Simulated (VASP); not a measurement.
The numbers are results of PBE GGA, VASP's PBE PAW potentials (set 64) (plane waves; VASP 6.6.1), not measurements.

A VASP calculation is set up with these files.

POSCAR:
```
Ga36N35
1
    4.8683178924    -8.4321738171     0.0000000000
    4.8683178924     8.4321738171     0.0000000000
    0.0000000000     0.0000000000    10.5562839808
Ga N
36 35
Direct
  0.2222220000   0.1111110000   0.2500000000
  0.1111110000   0.2222220000   0.0000000000
  0.2222220000   0.1111110000   0.7500000000
  0.1111110000   0.2222220000   0.5000000000
  0.2222220000   0.4444440000   0.2500000000
  0.1111110000   0.5555560000   0.0000000000
  0.2222220000   0.4444440000   0.7500000000
  0.1111110000   0.5555560000   0.5000000000
  0.2222220000   0.7777780000   0.2500000000
  0.1111110000   0.8888890000   0.0000000000
  0.2222220000   0.7777780000   0.7500000000
  0.1111110000   0.8888890000   0.5000000000
  0.5555560000   0.1111110000   0.2500000000
  0.4444440000   0.2222220000   0.0000000000
  0.5555560000   0.1111110000   0.7500000000
  0.4421790000   0.2200230000   0.4968720000
  0.5545870000   0.4384080000   0.2463480000
  0.4444440000   0.5555560000   0.0000000000
  0.5555560000   0.4444440000   0.7500000000
  0.4395550000   0.5501220000   0.5034650000
  0.5555560000   0.7777780000   0.2500000000
  0.4444440000   0.8888890000   0.0000000000
  0.5555560000   0.7777780000   0.7500000000
  0.4444440000   0.8888890000   0.5000000000
  0.8888890000   0.1111110000   0.2500000000
  0.7777780000   0.2222220000   0.0000000000
  0.8888890000   0.1111110000   0.7500000000
  0.7777780000   0.2222220000   0.5000000000
  0.8888890000   0.4444440000   0.2500000000
  0.7777780000   0.5555560000   0.0000000000
  0.8888890000   0.4444440000   0.7500000000
  0.7760360000   0.5537090000   0.5038200000
  0.8888890000   0.7777780000   0.2500000000
  0.7777780000   0.8888890000   0.0000000000
  0.8888890000   0.7777780000   0.7500000000
  0.7777780000   0.8888890000   0.5000000000
  0.2239110000   0.1170520000   0.4344490000
  0.1111110000   0.2222220000   0.1885000000
  0.2222220000   0.1111110000   0.9385000000
  0.1111110000   0.2222220000   0.6885000000
  0.2174900000   0.4446560000   0.4347650000
  0.1111110000   0.5555560000   0.1885000000
  0.2222220000   0.4444440000   0.9385000000
  0.1111110000   0.5555560000   0.6885000000
  0.2222220000   0.7777780000   0.4385000000
  0.1111110000   0.8888890000   0.1885000000
  0.2222220000   0.7777780000   0.9385000000
  0.1111110000   0.8888890000   0.6885000000
  0.5574610000   0.1172660000   0.4349410000
  0.4427000000   0.2158220000   0.1881800000
  0.5555560000   0.1111110000   0.9385000000
  0.4463350000   0.2261090000   0.6891220000
  0.4452980000   0.5516620000   0.1931410000
  0.5555560000   0.4444440000   0.9385000000
  0.4492170000   0.5551140000   0.6884760000
  0.5615610000   0.7803130000   0.4357970000
  0.4444440000   0.8888890000   0.1885000000
  0.5555560000   0.7777780000   0.9385000000
  0.4444440000   0.8888890000   0.6885000000
  0.8888890000   0.1111110000   0.4385000000
  0.7777780000   0.2222220000   0.1885000000
  0.8888890000   0.1111110000   0.9385000000
  0.7777780000   0.2222220000   0.6885000000
  0.8895540000   0.4395230000   0.4346840000
  0.7842390000   0.5568250000   0.1885870000
  0.8888890000   0.4444440000   0.9385000000
  0.7728730000   0.5509890000   0.6918460000
  0.8844340000   0.7747180000   0.4387610000
  0.7777780000   0.8888890000   0.1885000000
  0.8888890000   0.7777780000   0.9385000000
  0.7777780000   0.8888890000   0.6885000000
```

File KPOINTS:
```
kpoints
0
Gamma
 1 1 1
```

INCAR:
```
# general
SYSTEM  = Ga36N35
PREC    = Normal
ENCUT   = 400
LREAL   = Auto
LASPH   = .TRUE.
ISYM    = 0
NELECT  = 282.0

# electronic loop
EDIFF   = 1E-5
NELM    = 100
NELMIN  = 4
ALGO    = Fast
LMAXMIX = 4

# smearing
ISMEAR  = 0
SIGMA   = 0.05

# functional
GGA     = PE

# spin
ISPIN   = 2
MAGMOM  = 71*0.0282
NUPDOWN = 2

# ions
IBRION  = 2
NSW     = 60
ISIF    = 2
EDIFFG  = -0.03

# output
LWAVE   = .TRUE.
LCHARG  = .FALSE.
LORBIT  = 10
```

POTCAR, in this order: Ga N (PBE.64 set). Program: vasp_gam.

What VASP printed:

### OSZICAR
```
       N       E                     dE             d eps       ncg     rms          rms(c)
DAV:   1     0.198049097174E+04    0.19805E+04   -0.12658E+05   712   0.122E+03
DAV:   2    -0.259045667068E+03   -0.22395E+04   -0.21322E+04   892   0.289E+02
DAV:   3    -0.489797454823E+03   -0.23075E+03   -0.22779E+03   856   0.992E+01
DAV:   4    -0.497071934241E+03   -0.72745E+01   -0.72179E+01   912   0.181E+01
DAV:   5    -0.497295032446E+03   -0.22310E+00   -0.22280E+00   896   0.287E+00    0.532E+01
RMM:   6    -0.421722306667E+03    0.75573E+02   -0.32181E+02   712   0.304E+01    0.213E+01
RMM:   7    -0.425406006845E+03   -0.36837E+01   -0.58111E+01   715   0.136E+01    0.124E+01
RMM:   8    -0.424615312181E+03    0.79069E+00   -0.43809E+00   713   0.432E+00    0.344E+00
RMM:   9    -0.424692946299E+03   -0.77634E-01   -0.10029E+00   732   0.186E+00    0.122E+00
RMM:  10    -0.424706175654E+03   -0.13229E-01   -0.37248E-01   801   0.901E-01    0.692E-01
RMM:  11    -0.424713223714E+03   -0.70481E-02   -0.52048E-02   807   0.370E-01    0.414E-01
RMM:  12    -0.424716190828E+03   -0.29671E-02   -0.13507E-02   712   0.247E-01    0.174E-01
RMM:  13    -0.424715923825E+03    0.26700E-03   -0.21081E-03   736   0.101E-01    0.917E-02
RMM:  14    -0.424715757702E+03    0.16612E-03   -0.14014E-03   716   0.661E-02    0.321E-02
RMM:  15    -0.424715825385E+03   -0.67683E-04   -0.56956E-04   769   0.391E-02    0.246E-02
RMM:  16    -0.424715813536E+03    0.11849E-04   -0.10133E-04   672   0.201E-02    0.546E-03
RMM:  17    -0.424715816390E+03   -0.28544E-05   -0.31582E-05   506   0.101E-02
   1 F= -.42471582E+03 E0= -.42470184E+03  d E =-.424716E+03  mag=     2.0000
       N       E                     dE             d eps       ncg     rms          rms(c)
DAV:   1    -0.424870730442E+03   -0.15492E+00   -0.11634E+02   752   0.274E+01    0.241E+00
RMM:   2    -0.425055247849E+03   -0.18452E+00   -0.23731E+00   713   0.330E+00    0.101E+00
RMM:   3    -0.425060821901E+03   -0.55741E-02   -0.31577E-01   749   0.117E+00    0.721E-01
RMM:   4    -0.425054040789E+03    0.67811E-02   -0.64481E-02   717   0.526E-01    0.294E-01
RMM:   5    -0.425055285270E+03   -0.12445E-02   -0.20039E-02   819   0.264E-01    0.133E-01
RMM:   6    -0.425055366970E+03   -0.81700E-04   -0.24493E-03   723   0.108E-01    0.791E-02
RMM:   7    -0.425055438386E+03   -0.71417E-04   -0.77406E-04   815   0.522E-02    0.360E-02
RMM:   8    -0.425055436034E+03    0.23520E-05   -0.14062E-04   718   0.247E-02    0.172E-02
RMM:   9    -0.425055440705E+03   -0.46706E-05   -0.48773E-05   579   0.139E-02
   2 F= -.42505544E+03 E0= -.42504129E+03  d E =-.339624E+00  mag=     2.0000
       N       E                     dE             d eps       ncg     rms          rms(c)
DAV:   1    -0.425069810998E+03   -0.14375E-01   -0.42606E+00   784   0.526E+00    0.429E-01
RMM:   2    -0.425076004992E+03   -0.61940E-02   -0.82052E-02   713   0.606E-01    0.193E-01
RMM:   3    -0.425076130484E+03   -0.12549E-03   -0.11002E-02   745   0.214E-01    0.124E-01
RMM:   4    -0.425075911255E+03    0.21923E-03   -0.24549E-03   717   0.999E-02    0.428E-02
RMM:   5    -0.425075965566E+03   -0.54311E-04   -0.65221E-04   819   0.469E-02    0.227E-02
RMM:   6    -0.425075967016E+03   -0.14503E-05   -0.68502E-05   630   0.183E-02
   3 F= -.42507597E+03 E0= -.42506181E+03  d E =-.360151E+00  mag=     2.0000
       N       E                     dE             d eps       ncg     rms          rms(c)
DAV:   1    -0.425100058079E+03   -0.24093E-01   -0.66930E+00   752   0.668E+00    0.548E-01
RMM:   2    -0.425109961438E+03   -0.99034E-02   -0.13399E-01   712   0.811E-01    0.257E-01
RMM:   3    -0.425110321473E+03   -0.36004E-03   -0.19433E-02   764   0.289E-01    0.172E-01
RMM:   4    -0.425109785202E+03    0.53627E-03   -0.42117E-03   715   0.137E-01    0.559E-02
RMM:   5    -0.425109832262E+03   -0.47060E-04   -0.94327E-04   812   0.610E-02    0.316E-02
RMM:   6    -0.425109835307E+03   -0.30451E-05   -0.19653E-04   729   0.278E-02    0.178E-02
RMM:   7    -0.425109836227E+03   -0.91936E-06   -0.31692E-05   486   0.124E-02
   4 F= -.42510984E+03 E0= -.42509569E+03  d E =-.338692E-01  mag=     2.0000
       N       E                     dE             d eps       ncg     rms          rms(c)
DAV:   1    -0.425109838935E+03   -0.36280E-05   -0.79184E-04   768   0.744E-02    0.648E-03
RMM:   2    -0.425109839997E+03   -0.10620E-05   -0.19073E-05   454   0.105E-02    0.464E-03
RMM:   3    -0.425109839677E+03    0.32065E-06   -0.18054E-06   427   0.339E-03    0.278E-03
RMM:   4    -0.425109839494E+03    0.18282E-06   -0.80331E-07   284   0.199E-03
   5 F= -.42510984E+03 E0= -.42509570E+03  d E =-.338725E-01  mag=     2.0000
       N       E                     dE             d eps       ncg     rms          rms(c)
DAV:   1    -0.425115747500E+03   -0.59078E-02   -0.10416E+00   752   0.264E+00    0.200E-01
RMM:   2    -0.425117202675E+03   -0.14552E-02   -0.18654E-02   712   0.302E-01    0.893E-02
RMM:   3    -0.425117333124E+03   -0.13045E-03   -0.28331E-03   767   0.112E-01    0.601E-02
RMM:   4    -0.425117272994E+03    0.60131E-04   -0.47606E-04   718   0.481E-02    0.213E-02
RMM:   5    -0.425117279276E+03   -0.62822E-05   -0.11665E-04   738   0.224E-02    0.988E-03
RMM:   6    -0.425117280222E+03   -0.94570E-06   -0.18506E-05   435   0.947E-03
   6 F= -.42511728E+03 E0= -.42510314E+03  d E =-.744073E-02  mag=     2.0000
       N       E                     dE             d eps       ncg     rms          rms(c)
DAV:   1    -0.425117744697E+03   -0.46542E-03   -0.16230E-01   784   0.104E+00    0.795E-02
RMM:   2    -0.425117976962E+03   -0.23226E-03   -0.29292E-03   712   0.120E-01    0.357E-02
RMM:   3    -0.425117999624E+03   -0.22663E-04   -0.45654E-04   771   0.445E-02    0.241E-02
RMM:   4    -0.425117990914E+03    0.87105E-05   -0.75002E-05   695   0.191E-02
   7 F= -.42511799E+03 E0= -.42510385E+03  d E =-.815142E-02  mag=     2.0000
       N       E                     dE             d eps       ncg     rms          rms(c)
DAV:   1    -0.425120197137E+03   -0.21975E-02   -0.64567E-01   736   0.208E+00    0.142E-01
RMM:   2    -0.425121052240E+03   -0.85510E-03   -0.10865E-02   713   0.229E-01    0.634E-02
RMM:   3    -0.425121148135E+03   -0.95895E-04   -0.17622E-03   775   0.868E-02    0.459E-02
RMM:   4    -0.425121109062E+03    0.39072E-04   -0.27142E-04   719   0.369E-02    0.165E-02
RMM:   5    -0.425121112287E+03   -0.32250E-05   -0.71341E-05   647   0.176E-02
   8 F= -.42512111E+03 E0= -.42510695E+03  d E =-.312137E-02  mag=     2.0000
       N       E                     dE             d eps       ncg     rms          rms(c)
DAV:   1    -0.425121269544E+03   -0.16048E-03   -0.68742E-02   816   0.677E-01    0.478E-02
RMM:   2    -0.425121367046E+03   -0.97502E-04   -0.12022E-03   713   0.766E-02    0.219E-02
RMM:   3    -0.425121379659E+03   -0.12613E-04   -0.20397E-04   740   0.293E-02    0.161E-02
RMM:   4    -0.425121375672E+03    0.39868E-05   -0.30776E-05   480   0.126E-02
   9 F= -.42512138E+03 E0= -.42510721E+03  d E =-.338476E-02  mag=     2.0000
       N       E                     dE             d eps       ncg     rms          rms(c)
DAV:   1    -0.425122178192E+03   -0.79853E-03   -0.39328E-01   720   0.163E+00    0.109E-01
RMM:   2    -0.425122705990E+03   -0.52780E-03   -0.65708E-03   713   0.178E-01    0.463E-02
RMM:   3    -0.425122771423E+03   -0.65433E-04   -0.11059E-03   782   0.679E-02    0.351E-02
RMM:   4    -0.425122745593E+03    0.25830E-04   -0.16036E-04   718   0.286E-02    0.118E-02
RMM:   5    -0.425122746924E+03   -0.13311E-05   -0.38528E-05   495   0.136E-02
  10 F= -.42512275E+03 E0= -.42510858E+03  d E =-.137125E-02  mag=     2.0000
```

### OUTCAR
```
------------------------ aborting loop because EDIFF is reached ----------------------------------------
  FORCE on cell =-STRESS in cart. coord.  units (eV):
  Direction    XX          YY          ZZ          XY          YZ          ZX
  --------------------------------------------------------------------------------------
  Total      -14.3889614    -13.9003339    -16.6388745     -0.0384145      0.0507270      0.0634512
  in kB      -26.5999297    -25.6966361    -30.7591966     -0.0710144      0.0937758      0.1172981
  external PRESSURE =     -27.6852541 kB  Pullay stress =       0.0000000 kB
  volume of cell :      866.68
      direct lattice vectors                 reciprocal lattice vectors
     4.868317892 -8.432173817  0.000000000     0.102704879 -0.059296690  0.000000000
     4.868317892  8.432173817  0.000000000     0.102704879  0.059296690  0.000000000
     0.000000000  0.000000000 10.556283981     0.000000000  0.000000000  0.094730305
  FREE ENERGIE OF THE ION-ELECTRON SYSTEM (eV)
  ---------------------------------------------------
  free  energy   TOTEN  =      -425.1227469242 eV

  energy  without entropy=     -425.0944230003  energy(sigma->0) =     -425.10858496

 total charge

# of ion       s       p       d       tot
------------------------------------------
    1        0.992   1.335   0.354   2.682
    2        0.992   1.331   0.350   2.673
    3        0.992   1.330   0.350   2.672
    4        0.992   1.337   0.355   2.683
    5        0.992   1.336   0.354   2.682
    6        0.992   1.332   0.350   2.675
    7        0.992   1.331   0.350   2.674
    8        0.997   1.320   0.344   2.661
    9        0.993   1.333   0.352   2.678
   10        0.992   1.332   0.350   2.674
   11        0.992   1.336   0.352   2.681
   12        0.997   1.318   0.343   2.658
   13        0.992   1.336   0.354   2.683
   14        0.992   1.331   0.352   2.675
   15        0.992   1.330   0.350   2.672
   16        1.024   1.200   0.271   2.495
   17        1.015   1.226   0.293   2.533
   18        0.992   1.332   0.352   2.676
   19        0.995   1.339   0.357   2.692
   20        1.026   1.206   0.274   2.506
   21        0.992   1.337   0.355   2.684
   22        0.992   1.333   0.350   2.675
   23        0.992   1.332   0.351   2.675
   24        0.997   1.319   0.344   2.660
   25        0.993   1.334   0.352   2.679
   26        0.992   1.331   0.350   2.672
   27        0.992   1.340   0.353   2.685
   28        0.992   1.337   0.355   2.684
   29        0.992   1.335   0.354   2.681
   30        0.992   1.332   0.352   2.676
   31        0.992   1.331   0.350   2.674
   32        1.025   1.204   0.273   2.502
   33        0.992   1.336   0.354   2.683
   34        0.992   1.331   0.350   2.673
   35        0.992   1.331   0.350   2.674
   36        0.992   1.338   0.355   2.685
   37        1.246   2.419   0.000   3.665
   38        1.241   2.437   0.000   3.678
   39        1.242   2.432   0.000   3.674
   40        1.241   2.437   0.000   3.678
   41        1.246   2.419   0.000   3.666
   42        1.241   2.437   0.000   3.678
   43        1.242   2.433   0.000   3.675
   44        1.241   2.436   0.000   3.678
   45        1.241   2.439   0.000   3.680
   46        1.241   2.437   0.000   3.678
   47        1.242   2.433   0.000   3.675
   48        1.241   2.436   0.000   3.678
   49        1.246   2.419   0.000   3.665
   50        1.243   2.431   0.000   3.674
   51        1.242   2.432   0.000   3.674
   52        1.241   2.430   0.000   3.671
   53        1.243   2.431   0.000   3.674
   54        1.242   2.438   0.000   3.680
   55        1.241   2.431   0.000   3.673
   56        1.246   2.420   0.000   3.666
   57        1.241   2.437   0.000   3.678
   58        1.242   2.433   0.000   3.675
   59        1.241   2.436   0.000   3.678
   60        1.240   2.440   0.000   3.680
   61        1.241   2.436   0.000   3.678
   62        1.242   2.434   0.000   3.676
   63        1.241   2.437   0.000   3.678
   64        1.246   2.419   0.000   3.665
   65        1.243   2.432   0.000   3.675
   66        1.242   2.433   0.000   3.675
   67        1.241   2.431   0.000   3.672
   68        1.246   2.419   0.000   3.666
   69        1.241   2.437   0.000   3.679
   70        1.242   2.432   0.000   3.675
   71        1.241   2.437   0.000   3.679
--------------------------------------------------
tot         79.343 132.594  12.355 224.291

 magnetization (x)

# of ion       s       p       d       tot
------------------------------------------
    1        0.009   0.001   0.003   0.013
    2        0.006   0.001   0.006   0.012
    3        0.005  -0.001   0.004   0.008
    4        0.008  -0.000   0.002   0.010
    5        0.009   0.001   0.003   0.013
    6        0.006  -0.000   0.005   0.011
    7        0.005  -0.001   0.004   0.008
    8        0.001   0.000   0.002   0.003
    9        0.009   0.001   0.004   0.014
   10        0.006  -0.000   0.005   0.011
...
```
(Selected blocks of OUTCAR.)

CONTCAR:
```
Ga36N35
   1.00000000000000
     4.8683178924000003   -8.4321738171000007    0.0000000000000000
     4.8683178924000003    8.4321738171000007    0.0000000000000000
     0.0000000000000000    0.0000000000000000   10.5562839808000000
  Ga              N
    36    35
Direct
     0.2207465307126804    0.1101326420811130    0.2496045099047811
     0.1112205563537867    0.2222805030886455    0.9996528768574005
     0.2218154463559376    0.1110696842276919    0.7495405857590040
     0.1097661307100005    0.2217026481939041    0.5007065318533586
     0.2213930926869989    0.4434483699513674    0.2497871648669802
     0.1113966355461766    0.5558162580372162    0.9999023296672037
     0.2220298630040875    0.4443294887928882    0.7502195425891196
     0.1115067954886833    0.5568273777410969    0.5009315583522846
     0.2223444227518488    0.7776930416187110    0.2500276998971321
     0.1110054513055023    0.8887621861723284    0.0000436928043039
     0.2223216114700346    0.7780000267987468    0.7501391946467955
     0.1113699825001591    0.8885915878815004    0.5005639073904530
     0.5561641800987676    0.1096442467155277    0.2495183892416309
     0.4443620909239127    0.2218163389574019    0.9996868329279468
     0.5557273692760913    0.1109536938724945    0.7494729890316486
     0.4437830084823239    0.2211158022038442    0.4997971696171469
     0.5559605412942714    0.4431127544385161    0.2438411580408803
     0.4446900808970595    0.5553319681244455    0.0004651661648034
     0.5553018152958307    0.4441316388703883    0.7514556614217923
     0.4427829823215682    0.5567038965229368    0.5008980744278689
     0.5562829795837474    0.7778732778298746    0.2498886935477155
     0.4444684903044446    0.8886835067114010    0.9999125707908922
     0.5558336744399532    0.7779383894958571    0.7501763448976765
     0.4434496753510760    0.8884403320086451    0.5005342695685586
     0.8888124244035870    0.1104824960248003    0.2498541758069508
     0.7777257916593401    0.2220550526986761    0.9997675749764739
     0.8888331793006156    0.1108267462506047    0.7504186768923036
     0.7781514484017981    0.2213192270783974    0.5006075018525971
     0.8899223279815933    0.4434844649930216    0.2497164714306528
     0.7778307197360426    0.5553169716361170    0.9999872147145319
     0.8890748170650071    0.4438915921836136    0.7500543307938895
     0.7795336878372744    0.5557571160782599    0.5010049423125366
     0.8890662519264245    0.7779205941564551    0.2500791528897719
     0.7777735479347372    0.8886803493271122    0.0001194233800554
     0.8888472772135335    0.7777691752863883    0.7499938430748719
     0.7779177812903909    0.8891771591199433    0.5009988775340350
     0.2228980715788265    0.1126273938819736    0.4380180960135510
     0.1110425450018447    0.2220227629912741    0.1876495407203842
     0.2229076513036675    0.1112743850356514    0.9378779068755475
     0.1110276728203119    0.2223954430443768    0.6883450603587471
     0.2226706091928298    0.4439874786873265    0.4382020882747762
     0.1116270573703616    0.5553867618988459    0.1880190610855085
     0.2233872843748727    0.4451173348978107    0.9383574669417879
     0.1111859206288118    0.5555701510419757    0.6884824955616008
     0.2221368723281525    0.7779857118930774    0.4379868329369394
     0.1106804269321663    0.8884055009279643    0.1881592883966388
     0.2223117120954209    0.7779906151461878    0.9379325929303983
     0.1108797011402307    0.8888726313440610    0.6881691509900659
     0.5559839283218515    0.1123231424153877    0.4379388067396441
     0.4443932464218927    0.2213637965304930    0.1899394016213007
     0.5550236378265927    0.1110975988083933    0.9378078223713706
     0.4449422327369030    0.2233911246381007    0.6869032293904309
     0.4450465958866809    0.5543443419833064    0.1905601195845031
     0.5555635063219584    0.4441788631950105    0.9393234013136992
     0.4450556600671831    0.5549274200985718    0.6875858038239419
     0.5557764768351434    0.7766438963473062    0.4381972734433081
     0.4447032077340018    0.8879571279965788    0.1880361921462942
     0.5550259998069990    0.7766137505085365    0.9383141610419345
     0.4446880200881365    0.8887763307242712    0.6881486282915955
     0.8884585257749698    0.1103668377831342    0.4380006476130366
     0.7779416335623891    0.2218482757220678    0.1877368048075605
     0.8888277917641677    0.1108194349807737    0.9380992332485145
     0.7778443046123903    0.2219648726339206    0.6882517534288005
     0.8877284758573787    0.4437200813602964    0.4382179640749214
     0.7776544389509621    0.5546259152020138    0.1900432719438215
     0.8888176317915243    0.4448181607757062    0.9382197012593263
     0.7764140130587361    0.5544827274890847    0.6877790898108808
     0.8870851455614910    0.7761889113606725    0.4384227594371758
     0.7778138710303019    0.8882113159245587    0.1880024602378405
     0.8885255095896331    0.7767591147781919    0.9381494163741009
     0.7777039597259262    0.8886151827831723    0.6885073769839404
```

At this cut-off the stress carries a Pulay error, which pulls relaxed volumes low. The cell is charged, with a uniform compensating background. The supercell is sampled at Γ alone, which is coarse: total energies, pressure and levels can be off, energies of defects by several tenths of an eV.

The cell is a supercell with a defect, built from GaN (wurtzite): vac_N, charge +1. NUPDOWN = 2 holds it in a high-spin state with two unpaired electrons. This is an excited state, not the ground state: the highest filled spin-up level (4.45 eV) lies above the lowest empty spin-down level (2.51 eV). The energy and the relaxed positions belong to that state.
